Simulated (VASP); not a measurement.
# Be2Ga in VASP: a series of runs

The runs below take Be2Ga through single point, with PBE.

All numbers are computed with VASP 6.6.1; they aren't measurements. Logs are shortened: lines on timing, memory, paths and dates and some standing lists are left out, and cuts for length are marked.

## Step 1: The sheet as given

The cell holds a sheet with vacuum, 3 atoms: a = 3.891 Å, b = 3.891 Å, c = 25.249 Å, α = 90.00°, β = 90.00°, γ = 120.00°.

The cell was built by a generator and needn't be a form met in nature.

## Step 2: Single point, PBE

INCAR

```
ALGO = Normal ; DIPOL = 0.5 0.5 0.297
EDIFF = 1E-6 ; ENCUT = 520
GGA = PE ; IDIPOL = 3
ISIF = 2 ; ISMEAR = 0
LASPH = T ; LCHARG = T
LDIPOL = T ; LELF = T
LREAL = F ; LVACPOTAV = T
LVHAR = T ; LWAVE = F
NBANDS = 16 ; NELM = 100
PREC = Accurate ; SIGMA = 0.1
```

KPOINTS

```
k-points
0
Gamma
  12 12 1
```

POSCAR

```
Be2Ga
1.0
    3.8905574501     -0.0000002842      0.0000000000
   -1.9452784789      3.3693217288      0.0000000000
    0.0000000000      0.0000000000     25.2486844000
Be Ga
2 1
Direct
    0.3333333333      0.6666666667      0.2970453623
    0.6666666667      0.3333333333      0.2970449975
    0.0000000000      0.0000000000      0.2970451799
```

Potentials or basis: VASP PAW PBE potentials, release 64 (Be, Ga_d).

Started as:

```
$ cat potpaw_PBE.64/Be/POTCAR potpaw_PBE.64/Ga_d/POTCAR > POTCAR
$ mpirun -np 1 vasp_std > vasp.out
```

OUTCAR:

```text
EDIFF = 1E-6
   ENCUT = 520
   GGA = PE
   ISIF = 2
   ISMEAR = 0
   LASPH = T
   LREAL = F
   NELM = 100
   PREC = Accurate

 ion  position               nearest neighbor table
   1  0.333  0.667  0.297-   3 2.25   2 2.25   2 2.25   3 2.25   3 2.25   2 2.25
   2  0.667  0.333  0.297-   3 2.25   1 2.25   1 2.25   3 2.25   3 2.25   1 2.25
   3  0.000  0.000  0.297-   1 2.25   2 2.25   2 2.25   1 2.25   2 2.25   1 2.25

  LATTYP: Found a hexagonal cell.
 ALAT       =     3.8905574501
 C/A-ratio  =     6.4897343694

  Lattice vectors:

 A1 = (   3.8905574501,  -0.0000002842,   0.0000000000)
 A2 = (  -1.9452784789,   3.3693217288,   0.0000000000)
 A3 = (   0.0000000000,   0.0000000000,  25.2486844000)

Analysis of symmetry for initial positions (statically):
=====================================================================
 Subroutine PRICEL returns:
 Original cell was already a primitive cell.

 Routine SETGRP: Setting up the symmetry group for a
 hexagonal supercell.

 Subroutine GETGRP returns: Found 24 space group operations
 (whereof 12 operations were pure point group operations)
 out of a pool of 24 trial point group operations.

The static configuration has the point symmetry C_6v.
 The point group associated with its full space group is D_6h.

Analysis of symmetry for dynamics (positions and initial velocities):
=====================================================================
 Subroutine PRICEL returns:
 Original cell was already a primitive cell.

 Routine SETGRP: Setting up the symmetry group for a
 hexagonal supercell.

 Subroutine GETGRP returns: Found 24 space group operations
 (whereof 12 operations were pure point group operations)
 out of a pool of 24 trial point group operations.

The dynamic configuration has the point symmetry C_6v.
 The point group associated with its full space group is D_6h.

 Subroutine INISYM returns: Found 24 space group operations
 (whereof 12 operations are pure point group operations),
 and found     1 'primitive' translations

----------------------------------------------------------------------------------------

                                     Primitive cell

  volume of cell :     330.9734

  direct lattice vectors                    reciprocal lattice vectors
     3.890557450 -0.000000284  0.000000000     0.257032586  0.148397808  0.000000000
    -1.945278479  3.369321729  0.000000000     0.000000022  0.296795653  0.000000000
     0.000000000  0.000000000 25.248684400     0.000000000  0.000000000  0.039606024

  length of vectors
     3.890557450  3.890557450 25.248684400     0.296795653  0.296795653  0.039606024

  position of ions in fractional coordinates (direct lattice)
     0.333333333  0.666666667  0.297045362
     0.666666667  0.333333333  0.297044998
     0.000000000  0.000000000  0.297045180

  ion indices of the primitive-cell ions
   primitive index   ion index
                 1           1
                 2           2
                 3           3

----------------------------------------------------------------------------------------

 KPOINTS: k-points

Automatic generation of k-mesh.
 Grid dimensions read from file:
 generate k-points for:   12   12    1

 Generating k-lattice:

  Cartesian coordinates                     Fractional coordinates (reciprocal lattice)
     0.021419382  0.012366484  0.000000000     0.083333333 -0.000000000  0.000000000
     0.000000002  0.024732971  0.000000000     0.000000000  0.083333333  0.000000000
     0.000000000  0.000000000  0.039606024     0.000000000  0.000000000  1.000000000

  Length of vectors
     0.024732971  0.024732971  0.039606024

  Shift w.r.t. Gamma in fractional coordinates (k-lattice)
     0.000000000  0.000000000  0.000000000

 Subroutine IBZKPT returns following result:
 ===========================================

 Found     19 irreducible k-points:

 Following reciprocal coordinates:
            Coordinates               Weight
  0.000000  0.000000  0.000000      1.000000
  0.083333  0.000000  0.000000      6.000000
  0.166667  0.000000  0.000000      6.000000
  0.250000  0.000000  0.000000      6.000000
  0.333333  0.000000  0.000000      6.000000
  0.416667  0.000000  0.000000      6.000000
[... 11 lines left out ...]
  0.333333  0.250000  0.000000     12.000000
  0.333333  0.333333  0.000000      2.000000
   k-points           NKPTS =     19   k-points in BZ     NKDIM =     19   number of bands    NBANDS=     16
   number of dos      NEDOS =    301   number of ions     NIONS =      3
   total plane-waves  NPLWV = 172800
   dimension x,y,z NGX =    30 NGY =   30 NGZ =  192
   dimension x,y,z NGXF=    60 NGYF=   60 NGZF=  384
   ions per type =               2   1
   NGX,Y,Z   is equivalent  to a cutoff of  12.82, 12.82, 12.64 a.u.
   NGXF,Y,Z  is equivalent  to a cutoff of  25.64, 25.64, 25.28 a.u.
 SYSTEM =  unknown system
   PREC   = accura    normal or accurate (medium, high low for compatibility)
   ISTART =      0    job   : 0-new  1-cont  2-samecut
   ICHARG =      2    charge: 1-file 2-atom 10-const
   ISPIN  =      1    spin polarized calculation?
   LNONCOLLINEAR =      F non collinear calculations
   LSORBIT =      F    spin-orbit coupling
   LASPH  =      T    aspherical Exc in radial PAW
   ENCUT  =  520.0 eV  38.22 Ry    6.18 a.u.   7.23  7.23 46.95*2*pi/ulx,y,z
   NELM   =    100;   NELMIN=  2; NELMDL= -5     # of ELM steps
   EDIFF  = 0.1E-05   stopping-criterion for ELM
   LREAL  =      F    real-space projection
   EDIFFG = 0.1E-04   stopping-criterion for IOM
   NSW    =      0    number of steps for IOM
   IBRION =     -1    ionic relax: 0-MD 1-quasi-New 2-CG
   NFREE  =      0    steps in history (QN), initial steepest desc. (CG)
   ISIF   =      2    stress and relaxation
   ISYM   =      2    0-nonsym 1-usesym 2-fastsym
   POTIM  = 0.5000    time-step for ionic-motion
   TEBEG  =    0.0;   TEEND  =   0.0 temperature during run
   PSTRESS=    0.0 pullay stress
   NELECT =      17.0000    total number of electrons
   NUPDOWN=      -1.0000    fix difference up-down
   EMIN   =  10.00;   EMAX   =-10.00  energy-range for DOS
   EFERMI =   0.00;   METHOD = LEGACY
   ISMEAR =     0;   SIGMA  =   0.10  broadening in eV -4-tet -1-fermi 0-gaus
   EFERMI_NEDOS =   21; number of points for ismear=-14 and -15
   IALGO  =     38    algorithm
   IMIX   =      4    mixing-type and parameters
     AMIX     =   0.40;   BMIX     =  1.00
     AMIX_MAG =   1.60;   BMIX_MAG =  1.00
  volume/ion in A,a.u.               =     110.32       744.51
  Fermi-wavevector in a.u.,A,eV,Ry     =   0.608546  1.149985  5.038622  0.370328
  Thomas-Fermi vector in A             =   1.663415
   LORBIT       =      0    0 simple, 1 ext, 2 COOP (PROOUT), +10 PAW based schemes
   GGA     = PE    functional components
   LHFCALC =     F    Hartree Fock is set to
   AEXX    =    0.0000 exact exchange contribution
   IVDW    =     0    specifies the selected vdW correction
   LEPSILON=     F    determine dielectric tensor
   LRPA    =     F    only Hartree local field effects (RPA)
 non-spin polarized calculation
 Gauss-broadening in eV      SIGMA  =   0.10
  energy-cutoff  :      520.00
  volume of cell :      330.97
 maximum number of plane-waves:      8979
 NGX is ok and might be reduce to    30
   NGX = 15   NGY = 15   NGZ = 93

 dipolmoment           0.000000      0.000000     -0.000001 electrons x Angstroem

 number of electron      17.0000005 magnetization

 dipolmoment           0.000000      0.000000      0.000000 electrons x Angstroem

 Free energy of the ion-electron system (eV)
  ---------------------------------------------------
  ext. energy  EPLUGINS =         0.00000000
  ---------------------------------------------------
  free energy    TOTEN  =        -8.95037831 eV

  energy without entropy =       -8.94857925  energy(sigma->0) =       -8.94947878

 E-fermi :  -3.3805     XC(G=0):  -1.7784

 val. band max:       -3.6382921443   @ k =   0.3333   0.0833   0.0000
 cond. band min:      -3.2914898467   @ k =   0.0833   0.0000   0.0000
 fundamental gap:      0.3468022977
 Fermi energy:        -3.3805067714

 k-point     1 :       0.0000    0.0000    0.0000
  band No.  band energies     occupation
      1     -18.2085      2.00000
      2     -18.1610      2.00000
      3     -18.1610      2.00000
      4     -18.1003      2.00000
      5     -18.1003      2.00000
      6     -12.2695      2.00000
[... 8 lines left out ...]
     15       1.7796      0.00000
     16       1.9630      0.00000

 k-point     2 :       0.0833    0.0000    0.0000
  band No.  band energies     occupation
      1     -18.2066      2.00000
      2     -18.1592      2.00000
      3     -18.1565      2.00000
      4     -18.1018      2.00000
      5     -18.1006      2.00000
      6     -12.2001      2.00000
[... 8 lines left out ...]
     15       1.8715      0.00000
     16       2.0643      0.00000

 k-point     3 :       0.1667    0.0000    0.0000
  band No.  band energies     occupation
      1     -18.2021      2.00000
      2     -18.1539      2.00000
      3     -18.1444      2.00000
      4     -18.1058      2.00000
      5     -18.1014      2.00000
      6     -11.9930      2.00000
[... 8 lines left out ...]
     15       2.1469      0.00000
     16       2.3448      0.00000

 k-point     4 :       0.2500    0.0000    0.0000
  band No.  band energies     occupation
      1     -18.1975      2.00000
      2     -18.1453      2.00000
      3     -18.1277      2.00000
      4     -18.1114      2.00000
      5     -18.1024      2.00000
      6     -11.6521      2.00000
[... 8 lines left out ...]
     15       2.1567      0.00000
     16       2.6077      0.00000

 k-point     5 :       0.3333    0.0000    0.0000
  band No.  band energies     occupation
      1     -18.1943      2.00000
      2     -18.1353      2.00000
      3     -18.1168      2.00000
      4     -18.1108      2.00000
      5     -18.1035      2.00000
      6     -11.1928      2.00000
[... 8 lines left out ...]
     15       3.2308      0.00000
     16       3.3638      0.00000

 k-point     6 :       0.4167    0.0000    0.0000
  band No.  band energies     occupation
      1     -18.1926      2.00000
      2     -18.1275      2.00000
      3     -18.1208      2.00000
      4     -18.1043      2.00000
      5     -18.0983      2.00000
      6     -10.6765      2.00000
[... 8 lines left out ...]
     15       3.4900      0.00000
     16       4.0824      0.00000
[... 172 lines left out ...]
 k-point    16 :       0.4167    0.1667    0.0000
  band No.  band energies     occupation
      1     -18.1838      2.00000
      2     -18.1216      2.00000
      3     -18.1202      2.00000
      4     -18.1081      2.00000
      5     -18.0978      2.00000
      6     -10.2244      2.00000
[... 8 lines left out ...]
     15       4.4552      0.00000
     16       4.4742      0.00000

 k-point    17 :       0.2500    0.2500    0.0000
  band No.  band energies     occupation
      1     -18.1820      2.00000
      2     -18.1258      2.00000
      3     -18.1178      2.00000
      4     -18.1089      2.00000
      5     -18.1024      2.00000
      6     -10.5410      2.00000
[... 8 lines left out ...]
     15       3.3652      0.00000
     16       3.6716      0.00000

 k-point    18 :       0.3333    0.2500    0.0000
  band No.  band energies     occupation
      1     -18.1788      2.00000
      2     -18.1180      2.00000
      3     -18.1179      2.00000
      4     -18.1112      2.00000
      5     -18.1024      2.00000
      6     -10.1408      2.00000
[... 8 lines left out ...]
     15       4.2810      0.00000
     16       4.5732      0.00000

 k-point    19 :       0.3333    0.3333    0.0000
  band No.  band energies     occupation
      1     -18.1763      2.00000
      2     -18.1150      2.00000
      3     -18.1150      2.00000
      4     -18.1094      2.00000
      5     -18.1094      2.00000
      6      -9.9780      2.00000
[... 8 lines left out ...]
     15       4.5968      0.00000
     16       5.1304      0.00000

------------------------ aborting loop because EDIFF is reached ----------------------------------------

  FORCE on cell =-STRESS in cart. coord.  units (eV):
  Direction    XX          YY          ZZ          XY          YZ          ZX
  --------------------------------------------------------------------------------------
  -------------------------------------------------------------------------------------
  Total        0.0427238      0.0427238     -0.0013290      0.0000000      0.0000000      0.0000000
  in kB        0.2068175      0.2068175     -0.0064336      0.0000000      0.0000000      0.0000000
  external PRESSURE =       0.1357338 kB  Pullay stress =       0.0000000 kB

 VOLUME and BASIS-vectors are now :
 -----------------------------------------------------------------------------
  energy-cutoff  :      520.00
  volume of cell :      330.97
      direct lattice vectors                 reciprocal lattice vectors
     3.890557450 -0.000000284  0.000000000     0.257032586  0.148397808  0.000000000
    -1.945278479  3.369321729  0.000000000     0.000000022  0.296795653  0.000000000
     0.000000000  0.000000000 25.248684400     0.000000000  0.000000000  0.039606024

 POSITION                                       TOTAL-FORCE (eV/Angst)
 -----------------------------------------------------------------------------------
      0.00000      2.24621      7.50000         0.000000     -0.000000      0.000000
      1.94528      1.12311      7.50000        -0.000000     -0.000000      0.000000
      0.00000      0.00000      7.50000         0.000000      0.000000     -0.000000
 -----------------------------------------------------------------------------------
    total drift:                               -0.000000     -0.000000     -0.000032

  FREE ENERGIE OF THE ION-ELECTRON SYSTEM (eV)
  ---------------------------------------------------
  free  energy   TOTEN  =        -8.9503783061 eV

  energy  without entropy=       -8.9485792520  energy(sigma->0) =       -8.94947878

 vacuum level on the upper side and lower side of the slab         1.123         1.123
```

Wall time 86 s (1 thread of AMD EPYC 9R45 (Zen 5), shared host); peak memory 0.41 GiB.

Results:

| Quantity | Value |
| --- | --- |
| Free energy | -8.9504 eV |
| Band gap on the k mesh | none (metal or under the smearing width) |
| Work function of the upper face | 4.50 eV |
| Work function of the lower face | 4.50 eV |

Levels at points of the mesh, in eV from the Fermi level:
| k point | band 6 | band 7 | band 8 | band 9 | band 10 | band 11 |
| --- | --- | --- | --- | --- | --- | --- |
| (0.00, 0.00, 0.00) | -8.89 | -2.23 | 1.31 | 1.31 | 1.43 | 1.43 |
| (0.50, 0.00, 0.00) | -7.00 | -5.19 | -2.18 | 0.94 | 1.33 | 2.69 |

## Step 3: Single point, PBE (species swapped into a sheet of the SiNi2 type)

INCAR

```
SYSTEM = Be2Ga
ALGO = Normal
DIPOL = 0.5 0.5 0.297
EDIFF = 1E-6
ENCUT = 520
GGA = PE
IDIPOL = 3
ISIF = 2
ISMEAR = 0
LASPH = .True.
LCHARG = .False.
LDIPOL = .True.
LREAL = .False.
LWAVE = .False.
NBANDS = 16
NELM = 60
PREC = Accurate
SIGMA = 0.1
```

KPOINTS

```
k-points
0
Gamma
  12 12 1
  0 0 0
```

POSCAR is that of step 2.

Potentials or basis: VASP PAW PBE potentials, release 64 (Be, Ga_d).

Started as:

```
$ cat potpaw_PBE.64/Be/POTCAR potpaw_PBE.64/Ga_d/POTCAR > POTCAR
$ mpirun -np 1 vasp_std > vasp.out
```

Run time: 84 s. Hardware: 1 thread of AMD EPYC 9R45 (Zen 5), shared host; peak memory 0.4 GiB.

The run converged. Its results:

| Property | Result |
| --- | --- |
| Free energy | -8.9504 eV |
| Band gap on the k mesh | none (metal or under the smearing width) |

Levels at points of the mesh, in eV from the Fermi level:
```csv
k point,band 6,band 7,band 8,band 9,band 10,band 11
"(0.00, 0.00, 0.00)",-8.89,-2.23,1.31,1.31,1.43,1.43
"(0.50, 0.00, 0.00)",-7.00,-5.19,-2.18,0.94,1.33,2.69
```
